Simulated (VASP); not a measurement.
Consider the following.

```
CELL_PARAMETERS angstrom
      0.00000     3.19260     3.19260
      3.19260     0.00000     3.19260
      3.19260     3.19260     0.00000
ATOMIC_POSITIONS crystal
  Mg 0.25000 0.25000 0.25000
  Mg 0.75000 0.75000 0.75000
  Si 0.00000 0.00000 0.00000
```

Method: PBEsol GGA, VASP's PBE PAW potentials (set 64) (plane waves; VASP). Numerical set-up: 520 eV cut-off, 7×7×7 Γ-centred mesh, Gaussian smearing of 0.050 eV, potentials Mg Si.

Question: Give the stress tensor in GPa (positive for a compressed cell).

Answer: 
```
-1.54   0.00   0.00
 0.00  -1.54   0.00
 0.00   0.00  -1.54
```
The pressure is its mean diagonal, -1.54 GPa.

The compound is Mg2Si in the antifluorite structure. This cell is one point of a volume scan, at 1.03 of the reference volume.
